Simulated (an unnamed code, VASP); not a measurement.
# Ga14Ge17O55 (amorphous 29Ga2O3-71GeO2 (mol %)) in two plane-wave programs, part 2 of 2

One calculation is typed for both programs; each brings its own data sets. How far apart do they land? The cell is taken from a series of runs on this material, whose earlier steps may have relaxed, scaled, displaced or heated it; both programs get it as it stands.

VASP 6.6.1 and the unnamed code.

So far: Set-up; the unnamed code: single point, r2SCAN.

### 3. VASP: single point, r2SCAN

Level of this step: r2SCAN; plane waves and PAW (Ga_d, Ge_d, O) (VASP).

The same cell, functional, mesh and smearing now go to VASP, with its own data sets.

Lines of VASP's logs that name or quote its potential files are left out.

Input file INCAR:

```
SYSTEM = Ga14Ge17O55
PREC = Accurate
ENCUT = 580
EDIFF = 1E-06
NELM = 120
ISMEAR = -1
SIGMA = 0.05
LREAL = Auto
ALGO = Normal
METAGGA = R2SCAN
LASPH = .TRUE.
NBANDS = 440
LORBIT = 11
LWAVE = .FALSE.
LCHARG = .FALSE.
ISIF = 2
GGA_COMPAT = .FALSE.
EFERMI = MIDGAP
LMIXTAU = .TRUE.
NCORE = 2
```

Input file POSCAR:

```
Ga14Ge17O55
1.0
   10.3590800000      0.0000000000      0.0000000000
    0.0000000000     10.3590800000      0.0000000000
    0.0000000000      0.0000000000     10.3590800000
Ga Ge O
14 17 55
Direct
    0.2192800000      0.4461300000      0.7836600000
    0.5754100000      0.0058600000      0.9098200000
    0.2748700000      0.5155900000      0.4418400000
    0.1960600000      0.4970400000      0.1077400000
    0.8933100000      0.3954500000      0.2523400000
    0.6378900000      0.7667500000      0.1017300000
    0.9410900000      0.6217600000      0.4394800000
    0.4384100000      0.7140800000      0.8857300000
    0.9767900000      0.3481600000      0.5790900000
    0.6468600000      0.4772000000      0.9025000000
    0.5715400000      0.6725300000      0.4211500000
    0.4737400000      0.5290200000      0.1351100000
    0.7525800000      0.6104300000      0.6547800000
    0.4594400000      0.2233200000      0.7500900000
    0.7911900000      0.8573900000      0.3893300000
    0.1527900000      0.0401000000      0.9932000000
    0.6527500000      0.2590600000      0.1801900000
    0.3880200000      0.1962200000      0.4652600000
    0.3699600000      0.2536600000      0.0234400000
    0.9268100000      0.6804700000      0.1219500000
    0.8678700000      0.1778800000      0.9985300000
    0.2385700000      0.7713800000      0.1563200000
    0.1177700000      0.2378900000      0.3046000000
    0.5341500000      0.9896600000      0.2783500000
    0.8508900000      0.8518800000      0.8549600000
    0.1180500000      0.9193300000      0.4007600000
    0.6877300000      0.3579000000      0.4947500000
    0.7612900000      0.0801500000      0.6420700000
    0.1830600000      0.0831700000      0.6724000000
    0.9491900000      0.4673800000      0.8747800000
    0.4607600000      0.5378300000      0.6578000000
    0.9006700000      0.5744100000      0.2652100000
    0.8030200000      0.7953900000      0.2090700000
    0.1532800000      0.9643000000      0.5558600000
    0.0365600000      0.4596300000      0.7198100000
    0.4192200000      0.0595400000      0.3737700000
    0.7868200000      0.9850100000      0.5044500000
    0.9375700000      0.7885300000      0.9851500000
    0.5168400000      0.9069500000      0.1357000000
    0.9221500000      0.3017700000      0.9035600000
    0.7154900000      0.1229700000      0.9769800000
    0.5330700000      0.3990800000      0.7699600000
    0.9904600000      0.0713700000      0.0192900000
    0.5365100000      0.2649000000      0.4975100000
    0.8469600000      0.9994300000      0.7663300000
    0.2595600000      0.2745900000      0.3893100000
    0.4480400000      0.8856400000      0.8575700000
    0.1009900000      0.5478200000      0.4615900000
    0.2892300000      0.2890700000      0.8401800000
    0.5756500000      0.6258300000      0.9888100000
    0.3439900000      0.6822800000      0.0650200000
    0.1690000000      0.0346500000      0.8285600000
    0.2039900000      0.9046400000      0.0688700000
    0.9841900000      0.2970100000      0.3918600000
    0.8414600000      0.4742300000      0.5220200000
    0.7021000000      0.8553800000      0.9372800000
    0.5771600000      0.6325500000      0.2447600000
    0.5787300000      0.6484500000      0.7258700000
    0.1101700000      0.4938400000      0.9419800000
    0.3216300000      0.5262700000      0.2665400000
    0.3578900000      0.4201400000      0.0382000000
    0.2347400000      0.1662800000      0.0712800000
    0.1001700000      0.6694100000      0.1520700000
    0.3333100000      0.4266100000      0.6017100000
    0.8766800000      0.5486000000      0.0198500000
    0.8363000000      0.2583100000      0.1444300000
    0.1020200000      0.0700100000      0.3208500000
    0.4756600000      0.2448500000      0.1692000000
    0.8580200000      0.7387500000      0.7341100000
    0.7024000000      0.3565100000      0.3240500000
    0.6026300000      0.5005200000      0.5373700000
    0.6094200000      0.0930900000      0.7141000000
    0.6111300000      0.8651400000      0.3659800000
    0.6337800000      0.3889300000      0.0643600000
    0.0774900000      0.2051800000      0.6342300000
    0.7928800000      0.4898400000      0.7944300000
    0.0935400000      0.3644300000      0.1931300000
    0.6563700000      0.1006600000      0.2513100000
    0.4115800000      0.6403800000      0.5124800000
    0.3361400000      0.1439000000      0.6188500000
    0.7620900000      0.7100500000      0.4774100000
    0.9712000000      0.8291700000      0.3979600000
    0.2283100000      0.8255300000      0.3145600000
    0.7817000000      0.2425100000      0.5886000000
    0.4655600000      0.1564200000      0.9284600000
    0.3457600000      0.5877200000      0.7845500000
```

Input file KPOINTS:

```
Automatic mesh
0
Gamma
1 1 1
0 0 0
```

Potentials, in the order of the species: Ga_d, Ge_d and O (PBE family, release 64).

Launch:

```sh
$ mpirun -np 8 vasp_gam
```

Numbers of over 12 decimals in the logs are rounded to 6 here.

Output:

```text
[banner, memory and clock lines left out]
running    8 mpi-ranks, on    1 nodes
[...]
|                                                                             |
|               ----> ADVICE to this user running VASP <----                  |
|                                                                             |
|     You enforced a specific xc type in the INCAR file but a different       |
|     [... a line on the potential file left out ...]
|     I HOPE YOU KNOW WHAT YOU ARE DOING!                                     |
|                                                                             |

 LDA part: xc-table for (None), standard interpolation
 POSCAR, INCAR and KPOINTS ok, starting setup
[...]
entering main loop
       N       E                     dE             d eps       ncg     rms          rms(c)
DAV:   1     0.252797516702E+05    0.25280E+05   -0.26614E+05  1008   0.474E+03
DAV:   2     0.569866117519E+04   -0.19581E+05   -0.18340E+05   880   0.131E+03
DAV:   3    -0.144221494654E+01   -0.57001E+04   -0.53802E+04  1072   0.444E+02
DAV:   4    -0.100493890518E+04   -0.10035E+04   -0.96763E+03  1032   0.196E+02
[...]
DAV:  23    -0.868252539611E+03    0.52336E-05   -0.72998E-06   904   0.119E-02    0.284E-03
DAV:  24    -0.868252538029E+03    0.15822E-05   -0.20665E-06   680   0.482E-03    0.941E-04
DAV:  25    -0.868252538342E+03   -0.31271E-06   -0.81407E-07   592   0.356E-03
   1 F= -.86825254E+03 E0= -.86825253E+03  d E =-.982409E-05
```

Hardware: 8 MPI ranks of Intel Xeon Platinum 8559C (Emerald Rapids), shared host.

OUTCAR, selected parts (step 3):

```text
  FREE ENERGIE OF THE ION-ELECTRON SYSTEM (eV)
  ---------------------------------------------------
  free  energy   TOTEN  =      -868.2525383416 eV

  energy  without entropy=     -868.2525285175  energy(sigma->0) =     -868.25253343
```

The run ends at a pressure of -6.18 GPa, with forces up to 3.1 eV/Å.

### 4. Differences

Known differences besides the potentials themselves: VASP keeps PBE cores, the unnamed code makes them for the functional; the cutoff is 500 eV in the unnamed code and 580 eV in VASP (PREC = Accurate, projectors in real space). Total energies have different zeros and are not compared.

The two programs side by side:

```
              quantity  unnamed  VASP  difference
gap on the k mesh (eV)   1.322  1.272      +0.049
```

Forces on 10 of the 86 atoms, those with the largest forces and the largest differences (eV/Å; atoms numbered as in POSCAR):

```csv
atom,"unnamed code x, y, z","VASP x, y, z"
Ga13,"-0.591, 0.761, 1.803","-0.583, 0.743, 1.715"
Ge17,"-1.565, -1.196, -0.815","-1.514, -1.184, -0.845"
Ge29,"-1.543, 1.422, -0.753","-1.516, 1.376, -0.734"
O41,"-1.270, -0.471, -0.046","-1.401, -0.505, -0.048"
O47,"0.269, -0.109, 0.484","0.198, -0.002, 0.421"
O51,"0.757, -0.868, -0.373","0.837, -0.942, -0.456"
O56,"-1.715, 0.478, 1.054","-1.759, 0.472, 1.082"
O61,"-0.687, 2.581, 0.567","-0.693, 2.625, 0.525"
O66,"-0.296, 1.015, 2.150","-0.316, 0.987, 2.148"
O85,"1.396, -1.378, -2.392","1.429, -1.423, -2.383"
```

The forces differ by 40 meV/Å r.m.s., which is 5.1 % of the r.m.s. force of 0.785 eV/Å (both taken over all components). A gap on the mesh is an upper bound, since the band edges may lie between its points.

### 5. Summary of results

| Quantity | Value |
| --- | --- |
| r.m.s. force difference (single point, r2SCAN) | 5.1 % of the r.m.s. force |
| difference in gap on the k mesh (single point, r2SCAN) | 0.049 eV |

What this shows: The r.m.s. force difference is 5.1 % of the r.m.s. force (single point, r2SCAN), beyond the 3 % picked in this series as the mark of a large difference. What causes the difference of the single point, r2SCAN pair stays open here. How closely two codes agree says nothing of how well the functional describes the real material.

[Lines on the potential files, build, host, timing and source positions are cut from VASP's logs without a mark.]

[Logs are printed without paths, hosts, clocks, repeated set-up lines and the standing remarks that a program may print on its own settings, such as how far it seeks lower states.]

[Hosts, paths, dates, database ids (printed as entryN), source tags and the programs' standing remarks are cut or masked in the printed files.]

[VASP runs that did not converge can be left out without a line of their own.]
